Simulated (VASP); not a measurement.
Method: r2SCAN meta-GGA, VASP's PBE PAW potentials (set 64) (plane waves; VASP).

A VASP calculation is set up with these files.

KPOINTS:
```
K-points
0
gamma
 8 8 4
```

File POSCAR:
```
AlN
1.0
  1.5528466574  -2.6896093012  -0.0268960930
  1.5528466574   2.6896093012   0.0268960930
  0.0000000000   0.0497388226   4.9738822646
Al N
2 2
Cartesian
  1.5528466574  -0.8716652012   2.4783371851
  1.5528466574   0.8965418412   0.0093268174
  1.5528466574  -0.8526721996   4.3776373400
  1.5528466574   0.9155348427   1.9086269722
```

**INCAR**
```
SYSTEM=AlN
PREC=Accurate; ENCUT=600; LREAL=.FALSE.
LASPH=.TRUE.
EDIFF=1E-7; NELM=100; ALGO=Normal
LMIXTAU=.TRUE.
ISMEAR=0; SIGMA=0.05
METAGGA=R2SCAN
IBRION=2; NSW=30; ISIF=2
EDIFFG=-0.01
LWAVE=.FALSE.; LCHARG=.FALSE.
```

POTCAR, in this order: Al N (PBE.64 set). Program: vasp_std.

The resulting files:

OSZICAR:
```
       N       E                     dE             d eps       ncg     rms          rms(c)
DAV:   1     0.497048835063E+02    0.49705E+02   -0.85875E+03  1872   0.139E+03
DAV:   2    -0.423106190509E+02   -0.92016E+02   -0.83939E+02  2708   0.259E+02
DAV:   3    -0.470733888557E+02   -0.47628E+01   -0.47399E+01  2452   0.636E+01
DAV:   4    -0.471159650398E+02   -0.42576E-01   -0.42563E-01  2172   0.686E+00
DAV:   5    -0.471165722062E+02   -0.60717E-03   -0.60714E-03  2404   0.823E-01    0.126E+01
DAV:   6    -0.390095013539E+02    0.81071E+01   -0.14497E+01  2276   0.303E+01    0.564E+00
DAV:   7    -0.379216785202E+02    0.10878E+01   -0.69039E-01  1972   0.888E+00    0.310E+00
DAV:   8    -0.401124818691E+02   -0.21908E+01   -0.15416E+00  2352   0.119E+01    0.230E+00
DAV:   9    -0.382373800922E+02    0.18751E+01   -0.98269E-01  1872   0.107E+01    0.454E-01
DAV:  10    -0.381794032716E+02    0.57977E-01   -0.68293E-02  2008   0.330E+00    0.480E-01
DAV:  11    -0.382343512381E+02   -0.54948E-01   -0.53310E-03  2056   0.983E-01    0.390E-01
DAV:  12    -0.384064044187E+02   -0.17205E+00   -0.48402E-02  1872   0.277E+00    0.213E-01
DAV:  13    -0.384465201323E+02   -0.40116E-01   -0.15856E-02  2152   0.156E+00    0.173E-01
DAV:  14    -0.384471841764E+02   -0.66404E-03   -0.73052E-04  2124   0.358E-01    0.119E-01
DAV:  15    -0.384484199632E+02   -0.12358E-02   -0.72648E-04  1964   0.384E-01    0.486E-02
DAV:  16    -0.384484255919E+02   -0.56287E-05   -0.13967E-04  2012   0.174E-01    0.288E-02
DAV:  17    -0.384484887125E+02   -0.63121E-04   -0.21111E-05  2132   0.740E-02    0.167E-02
DAV:  18    -0.384484960852E+02   -0.73727E-05   -0.11693E-05  1880   0.552E-02    0.160E-02
DAV:  19    -0.384485018604E+02   -0.57751E-05   -0.34923E-06  1968   0.281E-02    0.469E-03
DAV:  20    -0.384485025557E+02   -0.69529E-06   -0.10284E-06  2144   0.156E-02    0.142E-03
DAV:  21    -0.384485028862E+02   -0.33054E-06   -0.13906E-07  1396   0.392E-03    0.198E-03
DAV:  22    -0.384485029011E+02   -0.14933E-07   -0.29530E-08   992   0.263E-03
   1 F= -.38448503E+02 E0= -.38448503E+02  d E =-.384485E+02
       N       E                     dE             d eps       ncg     rms          rms(c)
DAV:   1    -0.384490220647E+02   -0.51918E-03   -0.23951E-01  1876   0.460E+00    0.790E-02
DAV:   2    -0.384491816914E+02   -0.15963E-03   -0.39944E-03  2292   0.569E-01    0.573E-02
DAV:   3    -0.384490195162E+02    0.16218E-03   -0.14756E-04  2196   0.175E-01    0.253E-02
DAV:   4    -0.384490119295E+02    0.75867E-05   -0.14375E-04  1956   0.132E-01    0.879E-03
DAV:   5    -0.384490196343E+02   -0.77048E-05   -0.57753E-05  1904   0.121E-01    0.622E-03
DAV:   6    -0.384490299937E+02   -0.10359E-04   -0.20114E-05  1888   0.637E-02    0.247E-03
DAV:   7    -0.384490314079E+02   -0.14142E-05   -0.10965E-06  2296   0.138E-02    0.898E-04
DAV:   8    -0.384490312933E+02    0.11463E-06   -0.32472E-07  1952   0.743E-03    0.304E-04
DAV:   9    -0.384490312889E+02    0.43485E-08   -0.13973E-08   968   0.153E-03
   2 F= -.38449031E+02 E0= -.38449031E+02  d E =-.528388E-03
       N       E                     dE             d eps       ncg     rms          rms(c)
DAV:   1    -0.384492252536E+02   -0.19396E-03   -0.27762E-02  1876   0.157E+00    0.270E-02
DAV:   2    -0.384492435550E+02   -0.18301E-04   -0.46353E-04  2292   0.194E-01    0.195E-02
DAV:   3    -0.384492245375E+02    0.19018E-04   -0.17028E-05  2188   0.595E-02    0.864E-03
DAV:   4    -0.384492231965E+02    0.13410E-05   -0.16483E-05  1964   0.447E-02    0.298E-03
DAV:   5    -0.384492239232E+02   -0.72676E-06   -0.65948E-06  1896   0.411E-02    0.212E-03
DAV:   6    -0.384492251045E+02   -0.11813E-05   -0.23042E-06  1888   0.216E-02    0.841E-04
DAV:   7    -0.384492252376E+02   -0.13315E-06   -0.11862E-07  1516   0.466E-03    0.335E-04
DAV:   8    -0.384492252240E+02    0.13595E-07   -0.36639E-08   992   0.235E-03
   3 F= -.38449225E+02 E0= -.38449225E+02  d E =-.722323E-03
```

### OUTCAR
```
------------------------ aborting loop because EDIFF is reached ----------------------------------------
  FORCE on cell =-STRESS in cart. coord.  units (eV):
  Direction    XX          YY          ZZ          XY          YZ          ZX
  --------------------------------------------------------------------------------------
  Total       -0.0024704     -0.0297873      0.0444368      0.0000000     -0.6433027      0.0000000
  in kB       -0.0952731     -1.1487916      1.7137735      0.0000000    -24.8099632      0.0000000
  external PRESSURE =       0.1565696 kB  Pullay stress =       0.0000000 kB
  volume of cell :       41.54
      direct lattice vectors                 reciprocal lattice vectors
     1.552846657 -2.689609301 -0.026896093     0.321989295 -0.185919198  0.001859192
     1.552846657  2.689609301  0.026896093     0.321989295  0.185919198 -0.001859192
     0.000000000  0.049738823  4.973882265     0.000000000 -0.002010703  0.201070302
  FREE ENERGIE OF THE ION-ELECTRON SYSTEM (eV)
  ---------------------------------------------------
  free  energy   TOTEN  =       -38.4492252240 eV

  energy  without entropy=      -38.4492252240  energy(sigma->0) =      -38.44922522

 reached required accuracy - stopping structural energy minimisation
```
(Selected blocks of OUTCAR.)

### CONTCAR
```
AlN
   1.00000000000000
     1.5528466573999999   -2.6896093012000000   -0.0268960930000000
     1.5528466573999999    2.6896093012000000    0.0268960930000000
     0.0000000000000000    0.0497388226000000    4.9738822646000003
  Al              N
     2     2
Direct
     0.6673266160063852    0.3326733839936148    0.5001431077788260
     0.3339258854861550    0.6660741145138450    0.0001404084859017
     0.6660829988614880    0.3339170011385121    0.8818588795504424
     0.3326644996459719    0.6673355003540281    0.3818576041848258
```

File OUTCAR:
```
 val. band max:        5.9569035581   @ k =   0.0000   0.0000   0.0000

 cond. band min:      10.8661630777   @ k =   0.0000   0.0000   0.0000


 Fermi energy:         6.2274996306

 k-point     1 :       0.0000    0.0000    0.0000
  band No.  band energies     occupation
      1     -10.0565      2.00000
      2      -7.9258      2.00000
      3      -0.1393      2.00000
      4       5.0453      2.00000
      5       5.0474      2.00000
      6       5.6932      2.00000
      7       5.7083      2.00000
      8       5.9569      2.00000
      9      10.8662      0.00000
     10      13.4825      0.00000
     11      17.5551      0.00000
     12      17.9816      0.00000

 k-point     2 :       0.1250   -0.0000    0.0000
  band No.  band energies     occupation
      1      -9.8572      2.00000
      2      -7.8165      2.00000
      3       0.1020      2.00000
      4       4.1797      2.00000
      5       4.7988      2.00000
      6       4.8956      2.00000
      7       5.6544      2.00000
      8       5.8663      2.00000
      9      11.6977      0.00000
     10      14.2282      0.00000
     11      16.6046      0.00000
     12      16.9094      0.00000

 k-point     3 :       0.2500   -0.0000    0.0000
  band No.  band energies     occupation
      1      -9.3042      2.00000
      2      -7.5603      2.00000
      3       0.7939      2.00000
      4       2.4399      2.00000
      5       3.4446      2.00000
      6       4.3255      2.00000
      7       5.4379      2.00000
      8       5.5652      2.00000
      9      12.8849      0.00000
     10      14.3381      0.00000
     11      14.8462      0.00000
     12      16.9633      0.00000

 k-point     4 :       0.3750   -0.0000   -0.0000
  band No.  band energies     occupation
      1      -8.5648      2.00000
      2      -7.3769      2.00000
      3       0.9738      2.00000
      4       1.7981      2.00000
      5       2.2185      2.00000
      6       3.9379      2.00000
...
```

The compound is AlN in the wurtzite structure. This cell was strained or had an atom moved on purpose. Symmetry was kept, so distortions that lower it aren't found.
